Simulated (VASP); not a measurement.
A convergence study with VASP on Re (hcp): a few settings are varied, all else stays as given below, so the limit is that of these other settings. The cell's lengths are 1 % over those of the tabulated start and one atom is moved, so it is off equilibrium.

```xyz
2
Lattice="1.3938 -2.4141 0.0000 1.3938 2.4141 0.0000 0.0000 0.0000 4.5046" Properties=species:S:1:pos:R:3 pbc="T T T"
Re     1.3938     0.8047     1.1261
Re     1.4544    -0.8047     3.3784
```

The numbers are results of LDA (Ceperley-Alder, Perdew-Zunger), VASP's LDA PAW potentials (set 64) (plane waves; VASP), not measurements. The last row used: LREAL = Auto, 600 eV cut-off, 13×13×7 Γ-centred mesh, first-order Methfessel-Paxton smearing of 0.10 eV, potentials Re.

```
setting                                        E (eV/atom)  pressure (GPa)  largest force (eV/Å)  plane waves
---------------------------------------------  -----------  --------------  --------------------  -----------
ENCUT = 300, LREAL = .FALSE., PREC = Normal       -13.6991          -20.95                 0.238          373
ENCUT = 400, LREAL = .FALSE., PREC = Normal       -13.7124          -19.22                 0.243          568
ENCUT = 500, LREAL = .FALSE., PREC = Normal       -13.7130          -19.24                 0.243          782
ENCUT = 600, LREAL = .FALSE., PREC = Normal       -13.7141          -19.14                 0.244         1032
ENCUT = 300, LREAL = .FALSE., PREC = Accurate     -13.6991          -20.95                 0.238          373
ENCUT = 400, LREAL = .FALSE., PREC = Accurate     -13.7124          -19.22                 0.243          568
ENCUT = 500, LREAL = .FALSE., PREC = Accurate     -13.7130          -19.24                 0.243          782
ENCUT = 600, LREAL = .FALSE., PREC = Accurate     -13.7141          -19.14                 0.244         1032
ENCUT = 300, LREAL = Auto, PREC = Normal          -13.6991          -21.09                 0.241          373
ENCUT = 400, LREAL = Auto, PREC = Normal          -13.7135          -19.44                 0.242          568
ENCUT = 500, LREAL = Auto, PREC = Normal          -13.7125          -19.24                 0.244          782
ENCUT = 600, LREAL = Auto, PREC = Normal          -13.7143          -19.17                 0.241         1032
ENCUT = 300, LREAL = Auto, PREC = Accurate             ___             ___                 0.238          373
ENCUT = 400, LREAL = Auto, PREC = Accurate        -13.7120          -19.21                 0.245          568
ENCUT = 500, LREAL = Auto, PREC = Accurate        -13.7125          -19.24                 0.243          782
ENCUT = 600, LREAL = Auto, PREC = Accurate        -13.7142          -19.14                 0.244         1032
```

Question: Some entries are withheld; supply them.

Answer: 
- ENCUT = 300, LREAL = Auto, PREC = Accurate, E (eV/atom): -13.6996
- ENCUT = 300, LREAL = Auto, PREC = Accurate, pressure (GPa): -20.94

Left out are rungs that failed or repeat a setting and relaxations that didn't move; long series are thinned to 24 rows.

The compound is Re in the hcp structure. The cell was not relaxed at this level, it is distorted from the ideal structure.
